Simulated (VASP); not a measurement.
**NdAs3Pb2: relaxation of cell and atoms with PBE**

Crystal: NdAs3Pb2.

```
Nd As Pb
1.0
     6.76662    0.00000    0.00000
    -3.38331    5.86006    0.00000
     0.00000    0.00000    3.80386
Nd As Pb
1 3 2
Direct
  0.00000 0.00000 0.00000
  0.50000 0.00000 0.50000
  0.50000 0.50000 0.50000
  0.00000 0.50000 0.50000
  0.33333 0.66667 0.00000
  0.66667 0.33333 0.00000
```

The cell was built from a structure type or drawn by symmetry, and may not be a known phase.

```json
{
 "Program": "VASP 6.6.1",
 "Task": "relaxation of cell and atoms",
 "Functional": "PBE",
 "Potentials or basis": "VASP PAW PBE potentials, release 64 (Nd_3, As, Pb_d), 4f in core",
 "Cutoff": "500 eV",
 "k mesh": "3 × 3 × 4",
 "Occupations": "gaussian, width 0.1 eV",
 "Spin": "no spin polarisation",
 "Dipole correction": "no",
 "Mended": "yes",
 "Further INCAR settings": "ALGO = Normal; EDIFF = 1e-07; IBRION = 2; EDIFFG = -0.04; NSW = 90; ISIF = 3"
}
```

```
Relaxed volume                        : 27.59 Å³/atom
Relaxed cell                          : a = 6.327 Å, b = 6.327 Å, c = 4.775 Å, α = 90.00°, β = 90.00°, γ = 120.00°
Space group after relaxing (to 0.1 Å) : P6/mmm (No. 191)
Energy gained by relaxing             : 302.0 meV/atom
Ionic steps                           : 11
Pressure after relaxing               : 0.0 GPa
Band gap on the k mesh                : zero (bands 27 and 28 overlap by 1.60 eV)
```

Stress tensor (GPa, compression positive):
```
 0.03  0.00  0.00
 0.00  0.03  0.00
 0.00  0.00 -0.05
```

Step by step:
| step | energy change (eV) | largest force (eV/Å) | pressure (GPa) | volume (Å³) |
| --- | --- | --- | --- | --- |
| 1 | 0.0000 | 0.0000 | 11.52 | 150.83 |
| 2 | -1.0207 | 0.0000 | -3.93 | 193.37 |
| 3 | -1.1291 | 0.0000 | -1.33 | 180.48 |
| 4 | -1.1297 | 0.0000 | -1.68 | 181.93 |
| 5 | -1.4621 | 0.0000 | -2.04 | 179.06 |
| 6 | -1.6297 | 0.0000 | -2.02 | 176.18 |
| 7 | -1.7883 | 0.0000 | -1.24 | 169.34 |
| 8 | -1.7831 | 0.0000 | -1.57 | 171.12 |
| 9 | -1.7896 | 0.0000 | -1.45 | 170.28 |
| 10 | -1.7946 | 0.0000 | 1.43 | 161.50 |
| 11 | -1.8123 | 0.0000 | 0.00 | 165.52 |

Final structure:
```
Nd As Pb
1.0
     6.32652    0.00000    0.00000
    -3.16326    5.47893    0.00000
     0.00000    0.00000    4.77514
Nd As Pb
1 3 2
Direct
  0.00000 0.00000 0.00000
  0.50000 0.00000 0.50000
  0.50000 0.50000 0.50000
  0.00000 0.50000 0.50000
  0.33333 0.66667 0.00000
  0.66667 0.33333 0.00000
```

Levels at points of the mesh, in eV from the Fermi level:
```tsv
k point	band 25	band 26	band 27	band 28	band 29	band 30
(0.00, 0.00, 0.00)	-1.20	-0.80	-0.80	-0.38	0.41	1.08
(0.00, 0.00, 0.50)	0.34	0.34	1.18	1.80	1.89	1.89
```

It took 4.5 min on 1 thread of Intel(R) Xeon(R) 6975P-C (Granite Rapids), on a shared host, peak memory 0.28 GiB.

Caveat: the k points lie up to 0.38 Å⁻¹ apart in the final cell, too coarse for converged energies and pressures of a metal; the electronic state changed during the relaxation; a cell axis changed by over 15 % at a fixed basis, so the end point is rough; spin-orbit coupling is left out, which moves the levels of the heavy elements; the 4f electrons are frozen in the core, so they carry no moment and show no levels. Spin polarisation is off, so any magnetic state and its effect on volume and gap are missing.
